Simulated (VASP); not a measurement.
# YP in VASP: further runs, part 2 of 3

VASP 6.6.1.

## 3. Single point, PBE (strain along [111] +2.5%)

The input, INCAR:

```
SYSTEM = YP
PREC     = Accurate       ! precision mode
ENCUT    = 500            ! plane-wave cutoff, eV
EDIFF    = 1E-6           ! SCF threshold, eV
ISMEAR   = -1             ! smearing method
SIGMA    = 0.02           ! smearing width, eV
LREAL    = .FALSE.        ! projectors in reciprocal space
LASPH    = .TRUE.         ! aspherical terms in the spheres
NELM     = 120            ! most SCF steps
ALGO     = Normal         ! electronic algorithm
ISIF     = 2              ! what is computed and relaxed
LWAVE    = .FALSE.        ! write WAVECAR
LCHARG   = .FALSE.        ! write CHGCAR
GGA      = PE             ! functional
NBANDS   = 15             ! bands
GGA_COMPAT= .FALSE.
```

The input, KPOINTS:

```
regular mesh
0
G
  8 8 8
  0 0 0
```

The input, POSCAR:

```
YP
1.0
    0.0524149266      3.1973105222      3.1973105222
    3.1973105222      0.0524149266      3.1973105222
    3.1973105222      3.1973105222      0.0524149266
Y P
1 1
Direct
    0.0014831823      0.0014831823      0.0014831823
    0.2485168177      0.2485168177      0.2485168177
```

Potentials or basis: VASP PAW PBE potentials, release 64 (Y_sv, P).

Started as:

```bash
$ cat potpaw_PBE.64/Y_sv/POTCAR potpaw_PBE.64/P/POTCAR > POTCAR
$ mpirun -np 1 vasp_std > vasp.out
```

OUTCAR:

```text
SYSTEM = YP
   PREC = Accurate
   ENCUT = 500
   EDIFF = 1E-6
   ISMEAR = -1
   LREAL = .FALSE.
   LASPH = .TRUE.
   NELM = 120
   ISIF = 2
   GGA = PE

 ion  position               nearest neighbor table
   1  0.001  0.001  0.001-   2 2.74   2 2.74   2 2.74   2 2.76
   2  0.249  0.249  0.249-   1 2.74   1 2.74   1 2.74   1 2.76

  LATTYP: Found a trigonal (rhomboedric) cell.
 ALAT       =     4.5219836881
 COS(alpha) =     0.5163240629

  Lattice vectors:

 A1 = (   0.0524149266,   3.1973105222,   3.1973105222)
 A2 = (   3.1973105222,   0.0524149266,   3.1973105222)
 A3 = (   3.1973105222,   3.1973105222,   0.0524149266)

Analysis of symmetry for initial positions (statically):
=====================================================================
 Subroutine PRICEL returns:
 Original cell was already a primitive cell.

 Routine SETGRP: Setting up the symmetry group for a
 trigonal (rhombohedral) supercell.

 Subroutine GETGRP returns: Found  6 space group operations
 (whereof  6 operations were pure point group operations)
 out of a pool of 12 trial point group operations.

The static configuration has the point symmetry C_3v.

Analysis of symmetry for dynamics (positions and initial velocities):
=====================================================================
 Subroutine PRICEL returns:
 Original cell was already a primitive cell.

 Routine SETGRP: Setting up the symmetry group for a
 trigonal (rhombohedral) supercell.

 Subroutine GETGRP returns: Found  6 space group operations
 (whereof  6 operations were pure point group operations)
 out of a pool of 12 trial point group operations.

The dynamic configuration has the point symmetry C_3v.

 Subroutine INISYM returns: Found  6 space group operations
 (whereof  6 operations are pure point group operations),
 and found     1 'primitive' translations

----------------------------------------------------------------------------------------

                                     Primitive cell

  volume of cell :      63.7636

  direct lattice vectors                    reciprocal lattice vectors
     0.052414927  3.197310522  3.197310522    -0.160280373  0.157695206  0.157695206
     3.197310522  0.052414927  3.197310522     0.157695206 -0.160280373  0.157695206
     3.197310522  3.197310522  0.052414927     0.157695206  0.157695206 -0.160280373

  length of vectors
     4.521983688  4.521983688  4.521983688     0.274636768  0.274636768  0.274636768

  position of ions in fractional coordinates (direct lattice)
     0.001483182  0.001483182  0.001483182
     0.248516818  0.248516818  0.248516818

  ion indices of the primitive-cell ions
   primitive index   ion index
                 1           1
                 2           2

----------------------------------------------------------------------------------------

 KPOINTS: regular mesh

Automatic generation of k-mesh.
 Grid dimensions read from file:
 generate k-points for:    8    8    8

 Generating k-lattice:

  Cartesian coordinates                     Fractional coordinates (reciprocal lattice)
[... 39 lines left out ...]
  0.250000  0.125000  0.125000      6.000000
  0.375000  0.125000  0.125000      6.000000
 [... further k-points ...]
   k-points           NKPTS =     65   k-points in BZ     NKDIM =     65   number of bands    NBANDS=     15
   number of dos      NEDOS =    301   number of ions     NIONS =      2
   total plane-waves  NPLWV =  46656
   dimension x,y,z NGX =    36 NGY =   36 NGZ =   36
   dimension x,y,z NGXF=    72 NGYF=   72 NGZF=   72
   ions per type =               1   1
   NGX,Y,Z   is equivalent  to a cutoff of  13.24, 13.24, 13.24 a.u.
   NGXF,Y,Z  is equivalent  to a cutoff of  26.47, 26.47, 26.47 a.u.
 SYSTEM =  YP
   PREC   = accura    normal or accurate (medium, high low for compatibility)
   ISTART =      0    job   : 0-new  1-cont  2-samecut
   ICHARG =      2    charge: 1-file 2-atom 10-const
   ISPIN  =      1    spin polarized calculation?
   LNONCOLLINEAR =      F non collinear calculations
   LSORBIT =      F    spin-orbit coupling
   LASPH  =      T    aspherical Exc in radial PAW
   ENCUT  =  500.0 eV  36.75 Ry    6.06 a.u.   8.24  8.24  8.24*2*pi/ulx,y,z
   NELM   =    120;   NELMIN=  2; NELMDL= -5     # of ELM steps
   EDIFF  = 0.1E-05   stopping-criterion for ELM
   LREAL  =      F    real-space projection
   EDIFFG = 0.1E-04   stopping-criterion for IOM
   NSW    =      0    number of steps for IOM
   IBRION =     -1    ionic relax: 0-MD 1-quasi-New 2-CG
   NFREE  =      0    steps in history (QN), initial steepest desc. (CG)
   ISIF   =      2    stress and relaxation
   ISYM   =      2    0-nonsym 1-usesym 2-fastsym
   POTIM  = 0.5000    time-step for ionic-motion
   TEBEG  =    0.0;   TEEND  =   0.0 temperature during run
   PSTRESS=    0.0 pullay stress
   NELECT =      16.0000    total number of electrons
   NUPDOWN=      -1.0000    fix difference up-down
   EMIN   =  10.00;   EMAX   =-10.00  energy-range for DOS
   EFERMI =   0.00;   METHOD = LEGACY
   ISMEAR =    -1;   SIGMA  =   0.02  broadening in eV -4-tet -1-fermi 0-gaus
   EFERMI_NEDOS =   21; number of points for ismear=-14 and -15
   IALGO  =     38    algorithm
   IMIX   =      4    mixing-type and parameters
     AMIX     =   0.40;   BMIX     =  1.00
     AMIX_MAG =   1.60;   BMIX_MAG =  1.00
  volume/ion in A,a.u.               =      31.88       215.15
  Fermi-wavevector in a.u.,A,eV,Ry     =   1.032581  1.951294 14.506841  1.066223
  Thomas-Fermi vector in A             =   2.166785
   LORBIT       =      0    0 simple, 1 ext, 2 COOP (PROOUT), +10 PAW based schemes
   GGA     = PE    functional components
   LHFCALC =     F    Hartree Fock is set to
   AEXX    =    0.0000 exact exchange contribution
   IVDW    =     0    specifies the selected vdW correction
   LEPSILON=     F    determine dielectric tensor
   LRPA    =     F    only Hartree local field effects (RPA)
 non-spin polarized calculation
  energy-cutoff  :      500.00
  volume of cell :       63.76
 maximum number of plane-waves:      1633
 NGX is ok and might be reduce to    36
   NGX = 17   NGY = 17   NGZ = 17

 number of electron      16.0000001 magnetization

 Free energy of the ion-electron system (eV)
  ---------------------------------------------------
  ext. energy  EPLUGINS =         0.00000000
  ---------------------------------------------------
  free energy    TOTEN  =       -14.03128706 eV

  energy without entropy =      -14.03128706  energy(sigma->0) =      -14.03128706

 E-fermi :   1.8430     XC(G=0):  -8.4008

 val. band max:        1.3460036662   @ k =   0.5000   0.5000  -0.0000
 cond. band min:       2.9749748264   @ k =   0.5000   0.5000  -0.0000
 fundamental gap:      1.6289711602
 Fermi energy:         1.8429766673

 k-point     1 :       0.0000    0.0000    0.0000
  band No.  band energies     occupation
      1     -40.3888      2.00000
      2     -20.3512      2.00000
      3     -20.3512      2.00000
      4     -20.3503      2.00000
      5      -7.1777      2.00000
      6       0.4661      2.00000
      7       0.5785      2.00000
      8       0.5785      2.00000
      9       4.2032      0.00000
     10       4.6798      0.00000
     11       4.6798      0.00000
     12       8.0814      0.00000
     13       8.0814      0.00000
     14       8.2189      0.00000
[... 401 lines left out ...]
      2     -20.4021      2.00000
      3     -20.3664      2.00000
      4     -20.3585      2.00000
      5      -6.7522      2.00000
      6      -0.1478      2.00000
      7       0.6527      2.00000
      8       0.8159      2.00000
      9       4.3214      0.00000
     10       4.8137      0.00000
     11       5.3817      0.00000
     12       6.7681      0.00000
     13       7.3941      0.00000
     14       8.1141      0.00000
     15       8.9110      0.00000

 [... further k-points ...]

------------------------ aborting loop because EDIFF is reached ----------------------------------------

  FORCE on cell =-STRESS in cart. coord.  units (eV):
  Direction    XX          YY          ZZ          XY          YZ          ZX
  --------------------------------------------------------------------------------------
  -------------------------------------------------------------------------------------
  Total       -0.5529469     -0.5529469     -0.5529469     -0.1091567     -0.1091567     -0.1091567
  in kB      -13.8938135    -13.8938135    -13.8938135     -2.7427627     -2.7427627     -2.7427627
  external PRESSURE =     -13.8938135 kB  Pullay stress =       0.0000000 kB

 VOLUME and BASIS-vectors are now :
 -----------------------------------------------------------------------------
  energy-cutoff  :      500.00
  volume of cell :       63.76
      direct lattice vectors                 reciprocal lattice vectors
     0.052414927  3.197310522  3.197310522    -0.160280373  0.157695206  0.157695206
     3.197310522  0.052414927  3.197310522     0.157695206 -0.160280373  0.157695206
     3.197310522  3.197310522  0.052414927     0.157695206  0.157695206 -0.160280373

 POSITION                                       TOTAL-FORCE (eV/Angst)
 -----------------------------------------------------------------------------------
      0.00956      0.00956      0.00956         0.003461      0.003461      0.003461
      1.60220      1.60220      1.60220        -0.003461     -0.003461     -0.003461
 -----------------------------------------------------------------------------------
    total drift:                                0.000006      0.000006      0.000006

  FREE ENERGIE OF THE ION-ELECTRON SYSTEM (eV)
  ---------------------------------------------------
  free  energy   TOTEN  =       -14.0312870595 eV

  energy  without entropy=      -14.0312870595  energy(sigma->0) =      -14.03128706
```

It took 34 s on 1 thread of Intel Xeon Platinum 8488C (Sapphire Rapids), shared host; peak memory 0.25 GiB.

Results:

* Free energy: -14.0313 eV
* Pressure: -1.4 GPa
* Largest force: 0.006 eV/Å
* Band gap on the k mesh: 1.63 eV

Forces on the atoms (eV/Å):
```
Y    0.003  0.003  0.003
P   -0.003 -0.003 -0.003
```

Stress tensor (GPa, compression positive):
```
-1.39 -0.27 -0.27
-0.27 -1.39 -0.27
-0.27 -0.27 -1.39
```

Caveat: the cell differs from its parent crystal (strain along [111] +2.5%); the structure was generated, so it needn't be the stable form of YP. A k mesh can miss the band edges.

(Continued in part 3 of 3.)
